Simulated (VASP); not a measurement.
Calculation: PBE GGA, VASP's PBE PAW potentials (set 64) (plane waves; VASP).

Input for VASP

File KPOINTS:
```
Automatic mesh
0
Gamma
5 5 3
0 0 0
```

INCAR:
```
SYSTEM = SnSe2
PREC = Accurate
ENCUT = 400
EDIFF = 1E-6
NELM = 100
ALGO = Normal
LREAL = .FALSE.
LASPH = .TRUE.
ISMEAR = 0
SIGMA = 0.05
GGA = PE
LMAXMIX = 4
LWAVE = .FALSE.
LCHARG = .FALSE.
ISIF = 2
IBRION = 2
NSW = 40
EDIFFG = -0.01
```

File POSCAR:
```
SnSe2
1
    1.9050000000    -3.2995570000     0.0000000000
    1.9050000000     3.2995570000     0.0000000000
    0.0000000000     0.0000000000     6.1400000000
Sn Se
1 2
Direct
  0.0239192883   0.0390728377   0.0000000000
  0.3333330000   0.6666670000   0.2500000000
  0.6666670000   0.3333330000   0.7500000000
```

POTCAR, in this order: Sn_d Se (PBE.64 set). Program: vasp_std.

Output

OUTCAR:
```
 ion  position               nearest neighbor table
   1  0.024  0.039  0.000-   2 2.58   3 2.62   3 2.64   2 2.73   2 2.75   3 2.79
   2  0.333  0.667  0.250-   1 2.58   1 2.73   1 2.75
   3  0.667  0.333  0.750-   1 2.62   1 2.64   1 2.79
  LATTYP: Found a hexagonal cell.
 ALAT       =     3.8100001832
 C/A-ratio  =     1.6115484789
 Subroutine PRICEL returns:
 Original cell was already a primitive cell.
 Subroutine GETGRP returns: Found  1 space group operations
The static configuration has the point symmetry C_1 .
The dynamic configuration has the point symmetry C_1 .
 Subroutine INISYM returns: Found  1 space group operations
 Subroutine IBZKPT returns following result:
 Found     38 irreducible k-points:

 Following reciprocal coordinates:
            Coordinates               Weight
  0.000000  0.000000  0.000000      1.000000
  0.200000 -0.000000  0.000000      2.000000
 -0.000000  0.200000  0.000000      2.000000
 -0.200000  0.200000  0.000000      2.000000
  0.400000 -0.000000  0.000000      2.000000
 -0.000000  0.400000  0.000000      2.000000
 -0.400000  0.400000  0.000000      2.000000
  0.200000  0.200000  0.000000      2.000000
 -0.200000  0.400000  0.000000      2.000000
 -0.400000  0.200000  0.000000      2.000000
  0.400000  0.200000  0.000000      2.000000
 -0.200000 -0.400000  0.000000      2.000000
  0.400000  0.400000  0.000000      2.000000
  0.000000  0.000000  0.333333      2.000000
  0.200000 -0.000000  0.333333      2.000000
 -0.000000  0.200000  0.333333      2.000000
 -0.200000  0.200000  0.333333      2.000000
 -0.200000  0.000000  0.333333      2.000000
  0.000000 -0.200000  0.333333      2.000000
  0.200000 -0.200000  0.333333      2.000000
  0.400000 -0.000000  0.333333      2.000000
 -0.000000  0.400000  0.333333      2.000000
 -0.400000  0.400000  0.333333      2.000000
 -0.400000  0.000000  0.333333      2.000000
  0.000000 -0.400000  0.333333      2.000000
  0.400000 -0.400000  0.333333      2.000000
  0.200000  0.200000  0.333333      2.000000
 -0.200000  0.400000  0.333333      2.000000
 -0.400000  0.200000  0.333333      2.000000
 -0.200000 -0.200000  0.333333      2.000000
  0.200000 -0.400000  0.333333      2.000000
  0.400000 -0.200000  0.333333      2.000000
  0.400000  0.200000  0.333333      2.000000
 -0.200000 -0.400000  0.333333      2.000000
  0.400000  0.400000  0.333333      2.000000
 -0.400000 -0.200000  0.333333      2.000000
  0.200000  0.400000  0.333333      2.000000
 -0.400000 -0.400000  0.333333      2.000000
   k-points           NKPTS =     38   k-points in BZ     NKDIM =     38   number of bands    NBANDS=     17
   number of dos      NEDOS =    301   number of ions     NIONS =      3
   total plane-waves  NPLWV =  31360
   dimension x,y,z NGX =    28 NGY =   28 NGZ =   40
   dimension x,y,z NGXF=    56 NGYF=   56 NGZF=   80
   ions per type =               1   2
   PREC   = accura    normal or accurate (medium, high low for compatibility)
   ISTART =      0    job   : 0-new  1-cont  2-samecut
   ICHARG =      2    charge: 1-file 2-atom 10-const
   ISPIN  =      1    spin polarized calculation?
   LNONCOLLINEAR =      F non collinear calculations
   LSORBIT =      F    spin-orbit coupling
   INIWAV =      1    electr: 0-lowe 1-rand  2-diag
   ENCUT  =  400.0 eV  29.40 Ry    5.42 a.u.   6.21  6.21 10.01*2*pi/ulx,y,z
   NELM   =    100;   NELMIN=  2; NELMDL= -5     # of ELM steps
   EDIFF  = 0.1E-05   stopping-criterion for ELM
   LREAL  =      F    real-space projection
   NLSPLINE    = F    spline interpolate recip. space projectors
   LMAXMIX     =    4 max onsite mixed and CHGCAR
...
```

OSZICAR:
```
       N       E                     dE             d eps       ncg     rms          rms(c)
DAV:   1     0.179833909997E+03    0.17983E+03   -0.10806E+04  1292   0.149E+03
DAV:   2     0.704829956354E+01   -0.17279E+03   -0.16996E+03  1406   0.348E+02
DAV:   3    -0.113812359329E+02   -0.18430E+02   -0.17861E+02  1574   0.113E+02
DAV:   4    -0.119402658968E+02   -0.55903E+00   -0.55856E+00  1599   0.210E+01
DAV:   5    -0.119513686714E+02   -0.11103E-01   -0.11101E-01  1988   0.302E+00    0.527E+00
DAV:   6    -0.116863849263E+02    0.26498E+00   -0.62022E-01  1915   0.901E+00    0.343E+00
DAV:   7    -0.116645893175E+02    0.21796E-01   -0.17970E-01  1704   0.308E+00    0.102E+00
DAV:   8    -0.116644226923E+02    0.16663E-03   -0.14366E-02  1596   0.130E+00    0.295E-01
DAV:   9    -0.116649594161E+02   -0.53672E-03   -0.15873E-03  1439   0.319E-01    0.877E-02
DAV:  10    -0.116649634757E+02   -0.40596E-05   -0.13455E-04  1929   0.969E-02    0.347E-02
DAV:  11    -0.116649981838E+02   -0.34708E-04   -0.53674E-05  1350   0.449E-02    0.794E-03
DAV:  12    -0.116649988684E+02   -0.68464E-06   -0.21324E-06  1580   0.134E-02
   1 F= -.11664999E+02 E0= -.11664999E+02  d E =-.116650E+02
       N       E                     dE             d eps       ncg     rms          rms(c)
DAV:   1    -0.116997544622E+02   -0.34756E-01   -0.12125E+01  1334   0.239E+01    0.807E-01
DAV:   2    -0.117447786004E+02   -0.45024E-01   -0.47942E-01  2075   0.549E+00    0.313E-01
DAV:   3    -0.117445166428E+02    0.26196E-03   -0.34608E-03  1561   0.519E-01    0.224E-01
DAV:   4    -0.117443837537E+02    0.13289E-03   -0.10336E-03  1939   0.253E-01    0.960E-02
DAV:   5    -0.117443961445E+02   -0.12391E-04   -0.14308E-04  1499   0.850E-02    0.268E-02
DAV:   6    -0.117443962152E+02   -0.70721E-07   -0.59636E-06  1838   0.185E-02
   2 F= -.11744396E+02 E0= -.11744396E+02  d E =-.793973E-01
       N       E                     dE             d eps       ncg     rms          rms(c)
DAV:   1    -0.117311419960E+02    0.13254E-01   -0.92024E+00  1341   0.206E+01    0.687E-01
DAV:   2    -0.117641936832E+02   -0.33052E-01   -0.35213E-01  2108   0.476E+00    0.253E-01
DAV:   3    -0.117640049736E+02    0.18871E-03   -0.25162E-03  1526   0.441E-01    0.183E-01
DAV:   4    -0.117639153068E+02    0.89667E-04   -0.72832E-04  1972   0.223E-01    0.813E-02
DAV:   5    -0.117639246226E+02   -0.93157E-05   -0.96284E-05  1461   0.700E-02    0.216E-02
DAV:   6    -0.117639247977E+02   -0.17517E-06   -0.44278E-06  1839   0.156E-02
   3 F= -.11763925E+02 E0= -.11763925E+02  d E =-.989259E-01
       N       E                     dE             d eps       ncg     rms          rms(c)
DAV:   1    -0.117638672144E+02    0.57408E-04   -0.16705E-02  1337   0.850E-01    0.280E-02
DAV:   2    -0.117639169291E+02   -0.49715E-04   -0.52335E-04  2071   0.188E-01    0.773E-03
DAV:   3    -0.117639172353E+02   -0.30622E-06   -0.65934E-06  1537   0.192E-02
   4 F= -.11763917E+02 E0= -.11763917E+02  d E =-.989184E-01
       N       E                     dE             d eps       ncg     rms          rms(c)
DAV:   1    -0.117641987276E+02   -0.28180E-03   -0.13378E-01  1411   0.239E+00    0.785E-02
DAV:   2    -0.117645655767E+02   -0.36685E-03   -0.40782E-03  2062   0.528E-01    0.245E-02
DAV:   3    -0.117645651583E+02    0.41847E-06   -0.52664E-05  1627   0.564E-02    0.162E-02
DAV:   4    -0.117645643275E+02    0.83076E-06   -0.56431E-06  1752   0.176E-02
   5 F= -.11764564E+02 E0= -.11764564E+02  d E =-.647092E-03
       N       E                     dE             d eps       ncg     rms          rms(c)
DAV:   1    -0.117645236249E+02    0.41533E-04   -0.64626E-02  1420   0.166E+00    0.538E-02
DAV:   2    -0.117647006444E+02   -0.17702E-03   -0.19782E-03  2046   0.368E-01    0.191E-02
DAV:   3    -0.117647008773E+02   -0.23295E-06   -0.26291E-05  1661   0.396E-02    0.123E-02
DAV:   4    -0.117647006204E+02    0.25692E-06   -0.24222E-06  1387   0.123E-02
   6 F= -.11764701E+02 E0= -.11764701E+02  d E =-.783385E-03
       N       E                     dE             d eps       ncg     rms          rms(c)
DAV:   1    -0.117646903644E+02    0.10513E-04   -0.81559E-02  1412   0.185E+00    0.593E-02
DAV:   2    -0.117648869261E+02   -0.19656E-03   -0.23200E-03  2038   0.395E-01    0.189E-02
DAV:   3    -0.117648871194E+02   -0.19336E-06   -0.42280E-05  1673   0.499E-02    0.129E-02
DAV:   4    -0.117648860444E+02    0.10750E-05   -0.34945E-06  1632   0.142E-02    0.660E-03
DAV:   5    -0.117648859677E+02    0.76751E-07   -0.17836E-06  1267   0.101E-02
   7 F= -.11764886E+02 E0= -.11764886E+02  d E =-.185347E-03
       N       E                     dE             d eps       ncg     rms          rms(c)
DAV:   1    -0.117648861254E+02   -0.81003E-07   -0.53062E-05  1517   0.475E-02    0.230E-03
DAV:   2    -0.117648862400E+02   -0.11461E-06   -0.12856E-06   749   0.107E-02
   8 F= -.11764886E+02 E0= -.11764886E+02  d E =-.185620E-03
       N       E                     dE             d eps       ncg     rms          rms(c)
DAV:   1    -0.117649035190E+02   -0.17394E-04   -0.23983E-03  1301   0.282E-01    0.139E-02
DAV:   2    -0.117649125522E+02   -0.90332E-05   -0.10357E-04  1690   0.707E-02    0.409E-03
DAV:   3    -0.117649121803E+02    0.37187E-06   -0.14047E-06  1223   0.105E-02
   9 F= -.11764912E+02 E0= -.11764912E+02  d E =-.259403E-04
       N       E                     dE             d eps       ncg     rms          rms(c)
DAV:   1    -0.117649098480E+02    0.27041E-05   -0.42398E-03  1302   0.376E-01    0.182E-02
DAV:   2    -0.117649254728E+02   -0.15625E-04   -0.17980E-04  1721   0.925E-02    0.569E-03
DAV:   3    -0.117649248601E+02    0.61269E-06   -0.27007E-06  1488   0.140E-02
  10 F= -.11764925E+02 E0= -.11764925E+02  d E =-.386201E-04
```

File OUTCAR:
```
------------------------ aborting loop because EDIFF is reached ----------------------------------------
  FORCE on cell =-STRESS in cart. coord.  units (eV):
  Direction    XX          YY          ZZ          XY          YZ          ZX
  --------------------------------------------------------------------------------------
  Total        1.6333568      1.6376797      1.0869022     -0.0020836     -0.0064064     -0.0065697
  in kB       33.9033539     33.9930837     22.5606743     -0.0432487     -0.1329767     -0.1363657
  external PRESSURE =      30.1523706 kB  Pullay stress =       0.0000000 kB
  volume of cell :       77.19
      direct lattice vectors                 reciprocal lattice vectors
     1.905000000 -3.299557000  0.000000000     0.262467192 -0.151535494  0.000000000
     1.905000000  3.299557000  0.000000000     0.262467192  0.151535494  0.000000000
     0.000000000  0.000000000  6.140000000     0.000000000  0.000000000  0.162866450
 POSITION                                       TOTAL-FORCE (eV/Angst)
 -----------------------------------------------------------------------------------
      0.03953      0.01646      0.00007         0.004708      0.001921     -0.001908
      1.94576      1.11713      1.60007        -0.004541     -0.003139     -0.001884
      1.94471     -1.08359      4.53987        -0.000168      0.001218      0.003792
 -----------------------------------------------------------------------------------
    total drift:                                0.001556      0.000430     -0.000776
  FREE ENERGIE OF THE ION-ELECTRON SYSTEM (eV)
  ---------------------------------------------------
  free  energy   TOTEN  =       -11.7649248601 eV

  energy  without entropy=      -11.7649248601  energy(sigma->0) =      -11.76492486

 reached required accuracy - stopping structural energy minimisation
```
(Selected blocks of OUTCAR.)

File CONTCAR:
```
SnSe2
   1.00000000000000
     1.9050000000000000   -3.2995570000000001    0.0000000000000000
     1.9050000000000000    3.2995570000000001    0.0000000000000000
     0.0000000000000000    0.0000000000000000    6.1399999999999997
  Sn              Se
     1     2
Direct
     0.0078814731156419    0.0128691082788857    0.0000109283795078
     0.3414133669153090    0.6799839037179547    0.2605972149908907
     0.6746244482690491    0.3462198257031570    0.7393918566296014
```

The compound is SnSe2 in the 1T layered structure. In the starting cell atoms are displaced from their ideal sites. This run relaxes the ions in a fixed cell.
